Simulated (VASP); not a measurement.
Level of theory: PBE GGA, VASP's PBE PAW potentials (set 64) (plane waves; VASP 6.6.1).

VASP input:

POSCAR:
```
BeTe(110) slab
1.0
  5.6686569872   0.0000000000   0.0000000000
  0.0000000000   4.0083456166   0.0000000000
  0.0000000000   0.0000000000  27.1280316058
Be Te
6 6
Cartesian
  5.3511404126   0.0000000000  18.1006391082
  2.9280468242   2.0041728083  16.6575327933
  0.0823381259   0.0000000000  14.5411746279
  2.9166666195   2.0041728083  12.5868569779
  0.0937183306   0.0000000000  10.4704988125
  2.5168119190   2.0041728083   9.0273924976
  1.5064943051   0.0000000000  16.5642053086
  4.2315626018   2.0041728083  18.7516901453
  1.4892244446   0.0000000000  12.5292126914
  4.3235529382   2.0041728083  14.5988189144
  1.3972341082   0.0000000000   8.3763414605
  4.3408227987   2.0041728083  10.5638262972
```

INCAR:
```
! general
SYSTEM   =  BeTe(110) slab
PREC     =  Normal
ENCUT    =  400   ! plane-wave cut-off (eV)
LREAL    =  .FALSE.   ! projection in real space or not
LASPH    =  .TRUE.   ! aspherical one-centre terms

! electronic loop
EDIFF    =  1E-6   ! SCF stop (eV)
NELM     =  100   ! most electronic steps
NELMIN   =  4
ALGO     =  Normal   ! blocked Davidson
LMAXMIX  =  4   ! l cut-off of mixed one-centre charges

! smearing
ISMEAR   =  0
SIGMA    =  0.05

! functional
GGA      =  PE   ! PBE

! output
LWAVE    =  .FALSE.
LCHARG   =  .FALSE.
LORBIT   =  11
LVHAR    =  .TRUE.

! other
LDIPOL   =  .TRUE.
IDIPOL   =  3
DIPOL    =  0.5 0.5 0.5
```

KPOINTS:
```
Regular mesh
0
gamma
 4 5 1
```

POTCAR, in this order: Be Te (PBE.64 set). Program: vasp_std. Read from the step before: WAVECAR.

Problem. Estimate the energy per atom (σ→0).

Solution. 
| Item | Value |
|---|---|
| energy per atom (σ→0) | -3.714 eV/atom |

**OSZICAR**
```
       N       E                     dE             d eps       ncg     rms          rms(c)
DAV:   1    -0.445622240526E+02   -0.44562E+02   -0.40139E-05   656   0.262E-02    0.979E-03
DAV:   2    -0.445622220515E+02    0.20011E-05   -0.99691E-06   670   0.141E-02    0.967E-03
DAV:   3    -0.445622219329E+02    0.11866E-06   -0.13010E-06   447   0.444E-03    0.723E-03
DAV:   4    -0.445622219217E+02    0.11173E-07   -0.36275E-07   398   0.264E-03
   1 F= -.44562222E+02 E0= -.44562222E+02  d E =-.166308E-10
```

The cell is a thin slab with vacuum, built from BeTe (zinc blende): (110) face.
